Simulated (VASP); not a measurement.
A convergence study with VASP on CdS (wurtzite): one setting is varied, all else stays as given below, so the limit is that of these other settings.

```
CELL_PARAMETERS angstrom
      2.07000    -3.58534     0.00000
      2.07000     3.58534     0.00000
      0.00000     0.00000     6.72000
ATOMIC_POSITIONS crystal
  Cd 0.66667 0.33333 0.50000
  Cd 0.33333 0.66667 0.00000
  S  0.66667 0.33333 0.87700
  S  0.33333 0.66667 0.37700
```

The numbers are results of PBEsol GGA, VASP's PBE PAW potentials (set 64) (plane waves; VASP), not measurements. The tightest run used: 550 eV cut-off, 15×15×9 Γ-centred mesh, tetrahedra with Blöchl corrections, potentials Cd S.

```
setting     E (eV/atom)  pressure (GPa)  irreducible k-points
----------  -----------  --------------  --------------------
3×3×2 mesh      -3.3653            0.17                     6
4×4×2 mesh      -3.3987           -0.12                     8
5×5×3 mesh      -3.4057           -0.16                    10
```

Task: These are the cheaper rows. Estimate the results at 15×15×9 mesh, and how far the last row shown lies from them.

Result: 
```
quantity        tightest run  last row shown is off by
--------------  ------------  ------------------------
E (eV/atom)          -3.4084                    0.0028
pressure (GPa)         -0.16                      0.00
```

The compound is CdS in the wurtzite structure. The cell was not relaxed at this level.
